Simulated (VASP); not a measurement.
OSZICAR of a VASP run on Eu (bcc):

OSZICAR:
```
       N       E                     dE             d eps       ncg     rms          rms(c)
DAV:   1     0.841247786181E+01    0.84125E+01   -0.37364E+03  1680   0.772E+02
DAV:   2    -0.170748186161E+01   -0.10120E+02   -0.98939E+01  2456   0.102E+02
DAV:   3    -0.183789252599E+01   -0.13041E+00   -0.12271E+00  2064   0.847E+00
DAV:   4    -0.183985910617E+01   -0.19666E-02   -0.19659E-02  2792   0.149E+00
DAV:   5    -0.183986568018E+01   -0.65740E-05   -0.65741E-05  2072   0.458E-02    0.678E+00
DAV:   6    -0.185247224105E+01   -0.12607E-01   -0.15154E-03  2648   0.427E-01    0.404E+00
DAV:   7    -0.185965671641E+01   -0.71845E-02   -0.36742E-03  2456   0.628E-01    0.561E-02
DAV:   8    -0.185968252731E+01   -0.25811E-04   -0.11548E-04  2728   0.898E-02    0.177E-02
DAV:   9    -0.185968836888E+01   -0.58416E-05   -0.77518E-06  2640   0.235E-02    0.574E-03
DAV:  10    -0.185968818159E+01    0.18729E-06   -0.14277E-06  2480   0.936E-03    0.155E-03
DAV:  11    -0.185968827284E+01   -0.91255E-07   -0.26430E-08  1480   0.146E-03
   1 F= -.18596883E+01 E0= -.18596896E+01  d E =0.389453E-05
```

Question: Which electronic solver shows in the log?

Answer: It is blocked Davidson (ALGO = Normal, or the opening steps of other solvers). The INCAR had ALGO = Normal.

Question: Can the final energy be trusted as converged?

Answer: The calculation finished and met its thresholds. It stopped with EDIFF = 1E-7, NELM = 100 (PBE GGA, plane waves, VASP's PBE PAW potentials (set 64)). The 4f electrons are frozen in the core of the lanthanide potential, so the 4f levels and their magnetism are missing.

The crystal is Eu metal in the bcc structure. This cell was stretched on purpose by 1.5% along one cubic axis.
